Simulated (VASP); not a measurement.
Given:

```
CELL_PARAMETERS angstrom
      4.47623     0.00000     0.00000
     -2.23812     3.87653     0.00000
      0.00000     0.00000     2.63958
ATOMIC_POSITIONS crystal
  Pd 0.00000 0.00000 0.00000
  Pd 0.33333 0.66667 0.50000
  Pd 0.66667 0.33333 0.50000
```

These are r2SCAN meta-GGA, VASP's PBE PAW potentials (set 64) (plane waves; VASP) values and carry that method's errors. Settings: 400 eV cut-off, 9×9×13 Γ-centred mesh, tetrahedra with Blöchl corrections, potentials Pd, no spin polarization (a magnetic state was not tried).

**Question.** Tabulate the total density of states (states/eV per cell) against energy (eV; zero at the valence-band maximum or, without a gap, the Fermi level).

**Answer.** 
```
E (eV) | DOS (states/eV)
    -8.84 |  0.00
    -8.65 |  0.00
    -8.56 |  0.00
    -8.37 |  0.00
    -8.18 |  0.00
    -8.08 |  0.00
    -7.89 |  0.00
    -7.71 |  0.00
    -7.61 |  0.00
    -7.42 |  0.00
    -7.33 |  0.00
    -7.14 |  0.00
    -6.95 |  0.00
    -6.86 |  0.01
    -6.67 |  0.10
    -6.48 | # 0.14
    -6.38 | # 0.16
    -6.20 | # 0.20
    -6.01 | # 0.25
    -5.91 | # 0.27
    -5.72 | # 0.33
    -5.53 | ## 0.42
    -5.44 | ## 0.47
    -5.25 | ##### 1.30
    -5.16 | ##### 1.37
    -4.97 | ######### 2.48
    -4.78 | ##################### 5.55
    -4.68 | ################### 5.13
    -4.50 | #################### 5.49
    -4.31 | ###################### 5.96
    -4.21 | ###################### 5.84
    -4.02 | ############################## 8.11
    -3.83 | ######################### 6.69
    -3.74 | #################### 5.29
    -3.55 | ################### 5.11
    -3.36 | ################# 4.62
    -3.27 | ################## 4.82
    -3.08 | ################ 4.28
    -2.89 | ############### 4.06
    -2.79 | ####################### 6.32
    -2.61 | ######################## 6.62
    -2.51 | ####################### 6.16
    -2.32 | ######################## 6.45
    -2.13 | ###################### 5.99
    -2.04 | ##################### 5.68
    -1.85 | #################### 5.36
    -1.66 | ########################### 7.19
    -1.57 | ################### 5.11
    -1.38 | ############## 3.65
    -1.19 | ############## 3.78
    -1.10 | ############## 3.87
    -0.91 | ########################## 7.03
    -0.72 | ############################ 7.47
    -0.62 | ###################### 5.96
    -0.43 | ########################### 7.26
    -0.25 | ##################### 5.75
    -0.15 | ######################## 6.38
     0.04 | ###################### 5.94
     0.13 | ########## 2.83
     0.32 | ##### 1.44
     0.51 | ####### 1.80
     0.60 | ##### 1.34
     0.79 | ## 0.67
     0.98 | ## 0.65
     1.08 | ## 0.65
     1.26 | ## 0.67
     1.45 | ### 0.69
     1.55 | ### 0.70
     1.74 | ### 0.72
     1.93 | ### 0.75
     2.02 | ### 0.75
     2.21 | ### 0.88
     2.30 | ### 0.83
     2.49 | ### 0.78
     2.68 | ### 0.78
     2.78 | ### 0.77
     2.96 | ### 0.77
     3.15 | ## 0.67
     3.25 | ## 0.62
     3.44 | ## 0.66
```
Within 2 eV below the Fermi level the largest weight inside VASP's projection spheres is Pd d.

The structure was generated: Pd was put into the omega type (P6/mmm), which need not be its known phase. It was relaxed first.
